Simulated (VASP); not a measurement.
All values below come from HSE06 screened hybrid, VASP's PBE PAW potentials (set 64) (plane waves; VASP).

Input for VASP

### POSCAR
```
C31Si31
1
    8.7583314356     0.0000000000     0.0000000000
    0.0000000000     8.7583314356     0.0000000000
    0.0000000000     0.0000000000     8.7583314356
Si C
31 31
Direct
  0.4997815655   0.0000483021   0.0000367340
  0.7510332718   0.2488856460   0.9983833719
  0.7509940835   0.9983155693   0.2488773452
  0.0004833574   0.9993690843   0.9993147224
  0.2504911197   0.2487710200   0.9995750449
  0.5001119673   0.4999707453   0.9988696389
  0.7509407767   0.7495538841   0.9994867571
  0.2504389889   0.9997159554   0.2487470933
  0.5001896957   0.2453300239   0.2454413653
  0.7541737355   0.5004202083   0.2450537602
  0.5000086513   0.9987519275   0.5000163671
  0.7539256480   0.2453013119   0.5000599545
  0.7508439195   0.9996311415   0.7495422180
  0.9998899940   0.4995027762   0.0001819230
  0.2496442571   0.7505012738   0.0004061221
  0.0018423083   0.2492315609   0.2492119008
  0.2513099826   0.4986404687   0.2517691282
  0.5006545763   0.7502779054   0.2503927698
  0.9997994721   0.0002353425   0.4994639169
  0.2512970128   0.2517735131   0.4987717743
  0.7480882778   0.7493888652   0.4974979929
  0.2496746276   0.0003872480   0.7504861160
  0.5006738804   0.2504489765   0.7502318377
  0.7481254175   0.4973517195   0.7494487339
  0.0002360728   0.7497256117   0.2490288359
  0.0014821730   0.4998715785   0.4998914867
  0.2498091743   0.7505178457   0.5022292960
  0.0001586395   0.2490342338   0.7496847997
  0.2498123150   0.5023413880   0.7505622896
  0.4960072807   0.7505938263   0.7507278448
  0.9998754097   0.7499394125   0.7498590520
  0.6274108391   0.1244789377   0.1245367619
  0.8751874639   0.3728184276   0.1248558226
  0.8751197894   0.1248277374   0.3727213137
  0.1256323447   0.1244579273   0.1243715333
  0.3777431606   0.3755061234   0.1263086673
  0.6242606070   0.6229099397   0.1260060315
  0.8755604855   0.8741856666   0.1242920149
  0.3776663178   0.1262162016   0.3756365856
  0.8734423360   0.6222032695   0.3755982580
  0.6242270477   0.1260814197   0.6227643313
  0.8733807156   0.3755604169   0.6221188463
  0.8755410484   0.1243082526   0.8741809612
  0.1244933492   0.6249622450   0.1247697986
  0.3752741459   0.8758995355   0.1241291467
  0.1255994455   0.3743138251   0.3744067100
  0.3623607083   0.6393165433   0.3634879415
  0.6255940121   0.8749399178   0.3739308141
  0.1244001664   0.1247019915   0.6250567801
  0.3623608761   0.3636804466   0.6392402279
  0.6354430653   0.6382868770   0.6384150922
  0.8749404414   0.8750480124   0.6248293978
  0.3753685499   0.1241370441   0.8758075680
  0.6256276915   0.3738829119   0.8750289560
  0.8750468166   0.6249155370   0.8749610658
  0.1236970853   0.8763488445   0.3749867396
  0.1243458658   0.6254766828   0.6253485065
  0.3741492282   0.8761557596   0.6256429076
  0.1236942349   0.3750121505   0.8762256551
  0.3741435863   0.6255653803   0.8763207581
  0.6250506321   0.8758832464   0.8758619333
  0.1247232913   0.8749113628   0.8748776802
```

**INCAR**
```
! general
SYSTEM  =C31Si31
PREC    =Normal
ENCUT   =400
LREAL   =Auto   ! projection in real space or not
LASPH   =.TRUE.
ISYM    =0
NELECT  =247.0

! electronic loop
EDIFF   =1E-5   ! SCF stop (eV)
NELM    =50   ! most electronic steps
NELMIN  =4
ALGO    =Normal

! smearing
ISMEAR  =0
SIGMA   =0.05   ! width (eV)

! functional
GGA     =PE   ! PBE
LHFCALC =.TRUE.
AEXX    =0.25
HFSCREEN=0.2   ! 1/Angstrom
PRECFOCK=Fast

! spin
ISPIN   =2   ! spin-polarised
MAGMOM  =62*0.0161
NUPDOWN =1

! ions
ISIF    =0

! output
LWAVE   =.FALSE.
LCHARG  =.FALSE.
LORBIT  =10
```

### KPOINTS
```
Automatic mesh
0
Gamma
1 1 1
0 0 0
```

POTCAR, in this order: Si C (PBE.64 set). Program: vasp_gam. Read from the step before: WAVECAR.

The resulting files:

File OSZICAR:
```
       N       E                     dE             d eps       ncg     rms          rms(c)
DAV:   1    -0.539609559563E+03   -0.53961E+03   -0.97324E+00   620   0.789E+00    0.146E+01
DAV:   2    -0.539745307025E+03   -0.13575E+00   -0.43990E-01   717   0.147E+00    0.106E+01
DAV:   3    -0.539757752192E+03   -0.12445E-01   -0.77607E-02   808   0.603E-01    0.623E+00
DAV:   4    -0.539760435293E+03   -0.26831E-02   -0.23750E-02   792   0.343E-01    0.359E+00
DAV:   5    -0.539760307379E+03    0.12791E-03   -0.71682E-03   733   0.191E-01    0.205E+00
DAV:   6    -0.539760015243E+03    0.29214E-03   -0.14670E-03   757   0.896E-02    0.119E+00
DAV:   7    -0.539759792506E+03    0.22274E-03   -0.28850E-04   786   0.454E-02    0.685E-01
DAV:   8    -0.539759704315E+03    0.88191E-04   -0.11029E-04   765   0.290E-02    0.393E-01
DAV:   9    -0.539759674909E+03    0.29406E-04   -0.37750E-05   589   0.174E-02    0.226E-01
DAV:  10    -0.539759666976E+03    0.79331E-05   -0.13253E-05   461   0.102E-02
   1 F= -.53975967E+03 E0= -.53975967E+03  d E =-.296560E-16  mag=     1.0000
```

File OUTCAR:
```
------------------------ aborting loop because EDIFF is reached ----------------------------------------
  volume of cell :      671.84
      direct lattice vectors                 reciprocal lattice vectors
     8.758331436  0.000000000  0.000000000     0.114176999  0.000000000  0.000000000
     0.000000000  8.758331436  0.000000000     0.000000000  0.114176999  0.000000000
     0.000000000  0.000000000  8.758331436     0.000000000  0.000000000  0.114176999
 POSITION                                       TOTAL-FORCE (eV/Angst)
 -----------------------------------------------------------------------------------
      4.37725      0.00042      0.00032         0.010108     -0.030423     -0.028975
      6.57780      2.17982      8.74417         0.008280     -0.018345     -0.003414
      6.57746      8.74358      2.17975         0.013716     -0.005731     -0.011877
      0.00423      8.75281      8.75233         0.006610     -0.005455      0.001220
      2.19388      2.17882      8.75461        -0.040061     -0.033598     -0.003704
      4.38015      4.37891      8.74843         0.002864     -0.009032     -0.014206
      6.57699      6.56484      8.75384         0.052595      0.044932     -0.041066
      2.19343      8.75584      2.17861        -0.038528     -0.015257     -0.029651
      4.38083      2.14868      2.14966        -0.070536     -0.141245     -0.135111
      6.60530      4.38285      2.14626         0.153852      0.080008     -0.120700
      4.37924      8.74740      4.37931         0.018915     -0.012276     -0.006362
      6.60313      2.14843      4.37969         0.158162     -0.139130      0.086494
      6.57614      8.75510      6.56474         0.055503     -0.049926      0.029010
      8.75737      4.37481      0.00159         0.007931      0.132887     -0.030114
      2.18647      6.57314      0.00356        -0.040409      0.005044      0.009358
      0.01614      2.18285      2.18268        -0.005366     -0.026508     -0.019441
      2.20106      4.36726      2.20508        -0.190013     -0.002567     -0.194580
      4.38490      6.57118      2.19302         0.074270      0.182997     -0.147791
      8.75658      0.00206      4.37447         0.009539     -0.031103      0.130980
      2.20094      2.20512      4.36841        -0.195900     -0.204019     -0.010677
      6.55201      6.56340      4.35725         0.179839      0.169663      0.084034
      2.18673      0.00339      6.57301        -0.043159      0.004406      0.004739
      4.38507      2.19352      6.57078         0.070889     -0.146902      0.171710
      6.55233      4.35597      6.56392         0.182159      0.103796      0.160890
      0.00207      6.56635      2.18108         0.022951      0.018121     -0.055418
      0.01298      4.37804      4.37822        -0.021158     -0.006514     -0.009748
      2.18791      6.57328      4.39869        -0.179631      0.199601      0.074961
      0.00139      2.18112      6.56599         0.025508     -0.057828      0.014214
      2.18794      4.39967      6.57367        -0.185641      0.073304      0.182345
      4.34420      6.57395      6.57512         0.062724      0.156757      0.151509
      8.75724      6.56822      6.56751        -0.056194      0.046591      0.038208
      5.49507      1.09023      1.09073        -0.031294      0.046822      0.040672
      7.66518      3.26527      1.09353        -0.043390      0.006771      0.033952
      7.66459      1.09328      3.26442        -0.038799      0.048209      0.007884
      1.10033      1.09004      1.08929         0.016433      0.033935      0.029091
      3.30840      3.28881      1.10625         0.045287      0.022598      0.072077
      5.46748      5.45565      1.10360        -0.029599     -0.063969      0.080142
      7.66845      7.65641      1.08859        -0.035613     -0.010930      0.034183
      3.30773      1.10544      3.28995         0.046615      0.082144      0.011489
      7.64990      5.44946      3.28961        -0.057561     -0.039592      0.000789
      5.46719      1.10426      5.45438        -0.034799      0.080203     -0.053405
      7.64936      3.28928      5.44872        -0.055002      0.003962     -0.035746
      7.66828      1.08873      7.65637        -0.040136      0.042199     -0.006795
      1.09035      5.47363      1.09278         0.051125     -0.076565      0.062962
      3.28678      7.67142      1.08716         0.043988     -0.049949      0.062481
      1.10004      3.27836      3.27918         0.056127      0.036126      0.025389
      3.17368      5.59935      3.18355        -0.072617      0.012952     -0.099964
      5.47916      7.66301      3.27501        -0.042318     -0.049720     -0.000199
      1.08954      1.09218      5.47445         0.062958      0.072136     -0.086421
      3.17368      3.18523      5.59868        -0.061403     -0.110778      0.032452
      5.56542      5.59033      5.59145         0.036868      0.003840      0.002529
      7.66302      7.66396      5.47246        -0.026367     -0.031067     -0.118713
      3.28760      1.08723      7.67061         0.034073      0.065716     -0.048178
      5.47945      3.27459      7.66379        -0.041649      0.002356     -0.052154
      7.66395      5.47322      7.66320        -0.033439     -0.140868     -0.026553
      1.08338      7.67535      3.28426         0.062677     -0.065924      0.014393
      1.08906      5.47813      5.47701         0.084187     -0.051104     -0.032571
      3.27692      7.67366      5.47959         0.016163     -0.071536     -0.039858
      1.08336      3.28448      7.67427         0.063026      0.015062     -0.057424
      3.27687      5.47891      7.67511         0.020025     -0.034314     -0.075749
      5.47440      7.67128      7.67109        -0.091454     -0.028823     -0.027471
      1.09237      7.66276      7.66247         0.046071     -0.032141     -0.026122
 -----------------------------------------------------------------------------------
    total drift:                                0.002743     -0.019028     -0.017171
  FREE ENERGIE OF THE ION-ELECTRON SYSTEM (eV)
  ---------------------------------------------------
  free  energy   TOTEN  =      -539.7596669759 eV

  energy  without entropy=     -539.7596669759  energy(sigma->0) =     -539.75966698

  exchange ACFDT corr.  =         0.00000000  see jH, gK, PRB 81, 115126

 total charge

# of ion       s       p       d       tot
------------------------------------------
    1        0.712   0.974   0.000   1.687
    2        0.709   0.976   0.000   1.685
    3        0.709   0.976   0.000   1.685
    4        0.707   0.973   0.000   1.680
    5        0.709   0.962   0.000   1.672
    6        0.708   0.975   0.000   1.683
    7        0.710   0.964   0.000   1.674
    8        0.709   0.963   0.000   1.672
    9        0.735   0.907   0.000   1.642
   10        0.735   0.908   0.000   1.643
   11        0.708   0.975   0.000   1.683
   12        0.735   0.907   0.000   1.642
   13        0.710   0.964   0.000   1.674
   14        0.712   0.970   0.000   1.682
   15        0.708   0.974   0.000   1.682
   16        0.708   0.974   0.000   1.683
   17        0.710   0.980   0.000   1.690
   18        0.710   0.986   0.000   1.696
   19        0.712   0.970   0.000   1.682
   20        0.710   0.980   0.000   1.690
   21        0.710   0.981   0.000   1.691
   22        0.708   0.974   0.000   1.682
   23        0.710   0.985   0.000   1.695
   24        0.710   0.981   0.000   1.691
   25        0.710   0.963   0.000   1.672
   26        0.708   0.974   0.000   1.682
...
```
(Selected blocks of OUTCAR.)

The cell is charged, with a uniform compensating background. The supercell is sampled at Γ alone, which is coarse: total energies, pressure and levels can be off, energies of defects by several tenths of an eV.

The cell is a supercell with a defect, built from SiC (zinc blende): vac_Si-vac_C, charge +1. The cell's shape comes from a PBE relaxation.
